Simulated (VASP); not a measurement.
Method: PBEsol GGA, VASP's PBE PAW potentials (set 64) (plane waves; VASP 6.6.1).

VASP ran on this input.

**INCAR**
```
! general
SYSTEM =Rb
PREC   =Accurate
ENCUT  =400   ! plane-wave cut-off (eV)
LREAL  =.FALSE.   ! projection in real space or not
LASPH  =.TRUE.   ! aspherical one-centre terms
ICHARG =11

! electronic loop
EDIFF  =1E-7   ! SCF stop (eV)
NELM   =100   ! most electronic steps
ALGO   =Normal
LMAXMIX=4

! smearing
ISMEAR =0   ! Gaussian
SIGMA  =0.05   ! width (eV)

! functional
GGA    =PS

! output
LWAVE  =.FALSE.
LCHARG =.FALSE.
LORBIT =11
```

KPOINTS:
```
k-points along high-symmetry lines
15
Line-mode
Reciprocal
  0.000000   0.000000   0.000000 ! GAMMA
  0.000000   0.500000   0.000000 ! X

  0.000000   0.500000   0.000000 ! X
  0.500000   0.500000   0.000000 ! M

  0.500000   0.500000   0.000000 ! M
  0.000000   0.000000   0.000000 ! GAMMA

  0.000000   0.000000   0.000000 ! GAMMA
  0.500000   0.500000   0.500000 ! R

  0.500000   0.500000   0.500000 ! R
  0.000000   0.500000   0.000000 ! X

  0.500000   0.500000   0.500000 ! R
  0.500000   0.500000   0.000000 ! M
```

POSCAR:
```
Rb
4.5381420
  1.0000000864   0.0000000000   0.0000000000
  0.0000000000   1.0000000864   0.0000000000
  0.0000000000   0.0000000000   1.0000000864
Rb
1
direct
  0.0000000000   0.0000000000   0.0000000000
```

POTCAR, in this order: Rb_sv (PBE.64 set). Program: vasp_std. Read from the step before: CHGCAR.

The run wrote:

**OUTCAR**
```
 ion  position               nearest neighbor table
   1  0.000  0.000  0.000-
  LATTYP: Found a simple cubic cell.
 ALAT       =     4.5381423920
 Subroutine PRICEL returns:
 Original cell was already a primitive cell.
 Subroutine GETGRP returns: Found 48 space group operations
The static configuration has the point symmetry O_h .
The dynamic configuration has the point symmetry O_h .
 Subroutine INISYM returns: Found 48 space group operations
   k-points           NKPTS =     90   k-points in BZ     NKDIM =     90   number of bands    NBANDS=      8
   number of dos      NEDOS =    301   number of ions     NIONS =      1
   total plane-waves  NPLWV =  27000
   dimension x,y,z NGX =    30 NGY =   30 NGZ =   30
   dimension x,y,z NGXF=    60 NGYF=   60 NGZF=   60
   ions per type =               1
   PREC   = accura    normal or accurate (medium, high low for compatibility)
   ISTART =      0    job   : 0-new  1-cont  2-samecut
   ICHARG =     11    charge: 1-file 2-atom 10-const
   ISPIN  =      1    spin polarized calculation?
   LNONCOLLINEAR =      F non collinear calculations
   LSORBIT =      F    spin-orbit coupling
   INIWAV =      1    electr: 0-lowe 1-rand  2-diag
   ENCUT  =  400.0 eV  29.40 Ry    5.42 a.u.   7.40  7.40  7.40*2*pi/ulx,y,z
   NELM   =    100;   NELMIN=  2; NELMDL= -5     # of ELM steps
   EDIFF  = 0.1E-06   stopping-criterion for ELM
   LREAL  =      F    real-space projection
   NLSPLINE    = F    spline interpolate recip. space projectors
   LMAXMIX     =    4 max onsite mixed and CHGCAR
   VOSKOWN=      0    Vosko Wilk Nusair interpolation
   EDIFFG = 0.1E-05   stopping-criterion for IOM
   NSW    =      0    number of steps for IOM
   NBLOCK =      1;   KBLOCK =      1    inner block; outer block
   IBRION =     -1    ionic relax: 0-MD 1-quasi-New 2-CG
   NFREE  =      0    steps in history (QN), initial steepest desc. (CG)
   ISIF   =      2    stress and relaxation
   ISYM   =      2    0-nonsym 1-usesym 2-fastsym
   TEIN   =    0.0    initial temperature
   TEBEG  =    0.0;   TEEND  =   0.0 temperature during run
   SMASS  =  -3.00    Nose mass-parameter (am)
   PSTRESS=    0.0 pullay stress
   NELECT =       9.0000    total number of electrons
   EFERMI =   0.00;   METHOD = LEGACY
   ISMEAR =     0;   SIGMA  =   0.05  broadening in eV -4-tet -1-fermi 0-gaus
   IALGO  =     38    algorithm
   LDIAG  =      T    sub-space diagonalisation (order eigenvalues)
   IMIX   =      4    mixing-type and parameters
     AMIX     =   0.40;   BMIX     =  1.00
     AMIX_MAG =   1.60;   BMIX_MAG =  1.00
     AMIN     =   0.10
   GGA     = PS    functional components
   VOSKOWN =     0    Vosko Wilk Nusair interpolation
   LHFCALC =     F    Hartree Fock is set to
   LHFONE  =     F    Hartree Fock one center treatment
   AEXX    =    0.0000 exact exchange contribution
   IVDW    =     0    specifies the selected vdW correction
   LEPSILON=     F    determine dielectric tensor
   LRPA    =     F    only Hartree local field effects (RPA)
  energy-cutoff  :      400.00
  volume of cell :       93.46
      direct lattice vectors                 reciprocal lattice vectors
     4.538142392  0.000000000  0.000000000     0.220354478  0.000000000  0.000000000
     0.000000000  4.538142392  0.000000000     0.000000000  0.220354478  0.000000000
     0.000000000  0.000000000  4.538142392     0.000000000  0.000000000  0.220354478
 k-point     1 :   0.0000 0.0000 0.0000  plane waves:    1743
 k-point     2 :   0.0000 0.0357 0.0000  plane waves:    1743
 k-point     3 :   0.0000 0.0714 0.0000  plane waves:    1731
 k-point     4 :   0.0000 0.1071 0.0000  plane waves:    1731
 k-point     5 :   0.0000 0.1429 0.0000  plane waves:    1719
 k-point     6 :   0.0000 0.1786 0.0000  plane waves:    1723
 k-point     7 :   0.0000 0.2143 0.0000  plane waves:    1711
 k-point     8 :   0.0000 0.2500 0.0000  plane waves:    1707
 k-point     9 :   0.0000 0.2857 0.0000  plane waves:    1703
 k-point    10 :   0.0000 0.3214 0.0000  plane waves:    1719
 k-point    11 :   0.0000 0.3571 0.0000  plane waves:    1711
...
```

### OSZICAR
```
       N       E                     dE             d eps       ncg     rms          rms(c)
DAV:   1     0.426535778038E+02    0.42654E+02   -0.29644E+03  1440   0.668E+02
DAV:   2     0.107884716201E+01   -0.41575E+02   -0.41005E+02  1576   0.131E+02
DAV:   3    -0.109034974987E+01   -0.21692E+01   -0.21654E+01  1848   0.348E+01
DAV:   4    -0.115562052227E+01   -0.65271E-01   -0.65222E-01  2328   0.524E+00
DAV:   5    -0.115607790999E+01   -0.45739E-03   -0.45738E-03  2224   0.346E-01
DAV:   6    -0.115608109229E+01   -0.31823E-05   -0.31823E-05  2272   0.230E-02
DAV:   7    -0.115608110734E+01   -0.15046E-07   -0.15067E-07  2312   0.157E-03
   1 F= -.11560811E+01 E0= -.11559438E+01  d E =-.274701E-03
```

**OUTCAR**
```
 val. band max:        0.0714629269   @ k =   0.1786   0.5000   0.0000

 cond. band min:       0.1659897038   @ k =   0.1429   0.5000   0.1429



 k-point     1 :       0.0000    0.0000    0.0000
  band No.  band energies     occupation
      1     -29.1053      2.00000
      2     -13.1346      2.00000
      3     -13.1346      2.00000
      4     -13.1346      2.00000
      5      -2.0326      2.00000
      6       2.2329      0.00000
      7       2.2329      0.00000
      8       5.7919      0.00000

 k-point     2 :       0.0000    0.0357    0.0000
  band No.  band energies     occupation
      1     -29.1052      2.00000
      2     -13.1364      2.00000
      3     -13.1344      2.00000
      4     -13.1344      2.00000
      5      -2.0208      2.00000
      6       2.2289      0.00000
      7       2.2386      0.00000
      8       5.6310      0.00000

 k-point     3 :       0.0000    0.0714    0.0000
  band No.  band energies     occupation
      1     -29.1050      2.00000
      2     -13.1417      2.00000
      3     -13.1339      2.00000
      4     -13.1339      2.00000
      5      -1.9855      2.00000
      6       2.2147      0.00000
      7       2.2558      0.00000
      8       5.4398      0.00000

 k-point     4 :       0.0000    0.1071    0.0000
  band No.  band energies     occupation
      1     -29.1047      2.00000
      2     -13.1504      2.00000
      3     -13.1332      2.00000
      4     -13.1332      2.00000
      5      -1.9273      2.00000
      6       2.1842      0.00000
      7       2.2840      0.00000
      8       5.2501      0.00000

 k-point     5 :       0.0000    0.1429    0.0000
  band No.  band energies     occupation
      1     -29.1042      2.00000
      2     -13.1618      2.00000
      3     -13.1322      2.00000
      4     -13.1322      2.00000
      5      -1.8466      2.00000
      6       2.1283      0.00000
      7       2.3225      0.00000
      8       5.0477      0.00000
...
```

The density is held fixed in this step, so its total energy and stress have no physical meaning. The crystal is a metal, with an odd number of electrons per cell: the band edges printed above only come from the occupations at the sampled points of the path, and the space between them is no band gap.

The structure was generated: Rb was put into the simple-cubic type (Pm-3m), which need not be its known phase. It was relaxed first.
